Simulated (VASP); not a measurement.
Computed with revPBE GGA, VASP's PBE PAW potentials (set 64) (plane waves; VASP).

A VASP calculation is set up with these files.

File KPOINTS:
```
Automatic mesh
0
Gamma
11 11 11
0 0 0
```

POSCAR:
```
Sn
1
   -0.0000000000     3.3536445598     3.3536445598
    3.3536445598     0.0000000000     3.3536445598
    3.3536445598     3.3536445598    -0.0000000000
Sn
2
Direct
  1.0000000000   1.0000000000   0.0000000000
  0.2500000000   0.2500000000   0.2500000000
```

**INCAR**
```
ALGO  =  Normal
EDIFF  =  1E-7
ENCUT  =  520
GGA  =  RE
ISIF  =  2
ISMEAR  =  -5
LASPH  =  .TRUE.
LCHARG  =  .TRUE.
LMAXMIX  =  4
LORBIT  =  11
LREAL  =  .FALSE.
LWAVE  =  .FALSE.
NEDOS  =  601
NELM  =  100
PREC  =  Accurate
SYSTEM  =  Sn
```

POTCAR, in this order: Sn_d (PBE.64 set). Program: vasp_std.

Output of the run:

### OSZICAR
```
       N       E                     dE             d eps       ncg     rms          rms(c)
DAV:   1     0.203608851441E+03    0.20361E+03   -0.15061E+04  2020   0.213E+03
DAV:   2     0.123045562378E+02   -0.19130E+03   -0.18970E+03  2016   0.436E+02
DAV:   3    -0.649795930551E+01   -0.18803E+02   -0.18710E+02  2262   0.145E+02
DAV:   4    -0.711676618635E+01   -0.61881E+00   -0.61839E+00  2284   0.283E+01
DAV:   5    -0.714206057549E+01   -0.25294E-01   -0.25290E-01  2694   0.537E+00    0.285E+00
DAV:   6    -0.713066644259E+01    0.11394E-01   -0.23848E-02  2406   0.216E+00    0.170E+00
DAV:   7    -0.712865954486E+01    0.20069E-02   -0.40482E-02  2092   0.239E+00    0.168E-01
DAV:   8    -0.713144336950E+01   -0.27838E-02   -0.61287E-03  2214   0.939E-01    0.583E-02
DAV:   9    -0.713220718499E+01   -0.76382E-03   -0.14101E-03  2126   0.218E-01    0.153E-02
DAV:  10    -0.713226732905E+01   -0.60144E-04   -0.14804E-04  2330   0.788E-02    0.821E-03
DAV:  11    -0.713227831630E+01   -0.10987E-04   -0.50228E-05  2060   0.436E-02    0.227E-03
DAV:  12    -0.713227898133E+01   -0.66503E-06   -0.10297E-06  2080   0.114E-02    0.519E-04
DAV:  13    -0.713227883987E+01    0.14145E-06   -0.13333E-07  1682   0.380E-03    0.222E-04
DAV:  14    -0.713227876964E+01    0.70231E-07   -0.24978E-08  1354   0.161E-03
   1 F= -.71322788E+01 E0= -.71322788E+01  d E =0.000000E+00
```

File OUTCAR:
```
------------------------ aborting loop because EDIFF is reached ----------------------------------------
  FORCE on cell =-STRESS in cart. coord.  units (eV):
  Direction    XX          YY          ZZ          XY          YZ          ZX
  --------------------------------------------------------------------------------------
  Total       -0.0183753     -0.0183753     -0.0183753      0.0000000      0.0000000      0.0000000
  in kB       -0.3902686     -0.3902686     -0.3902686      0.0000000      0.0000000      0.0000000
  external PRESSURE =      -0.3902686 kB  Pullay stress =       0.0000000 kB
  volume of cell :       75.44
      direct lattice vectors                 reciprocal lattice vectors
     0.000000000  3.353644560  3.353644560    -0.149091530  0.149091530  0.149091530
     3.353644560  0.000000000  3.353644560     0.149091530 -0.149091530  0.149091530
     3.353644560  3.353644560  0.000000000     0.149091530  0.149091530 -0.149091530
 POSITION                                       TOTAL-FORCE (eV/Angst)
 -----------------------------------------------------------------------------------
      0.00000      0.00000      0.00000         0.000000      0.000000      0.000000
      1.67682      1.67682      1.67682        -0.000000     -0.000000     -0.000000
 -----------------------------------------------------------------------------------
    total drift:                                0.000000      0.000000      0.000000
  FREE ENERGIE OF THE ION-ELECTRON SYSTEM (eV)
  ---------------------------------------------------
  free  energy   TOTEN  =        -7.1322787696 eV

  energy  without entropy=       -7.1322787696  energy(sigma->0) =       -7.13227877

 total charge

# of ion       s       p       d       tot
------------------------------------------
    1        1.178   1.127   9.957  12.262
    2        1.178   1.127   9.957  12.262
--------------------------------------------------
tot          2.356   2.254  19.914  24.524
```
(Selected blocks of OUTCAR.)

For a metal the tetrahedron method with Blöchl corrections gives inexact stress and forces.

The compound is Sn in the diamond structure, grey tin, stable below 13 °C. It was relaxed first, which changed the volume by +10 %.
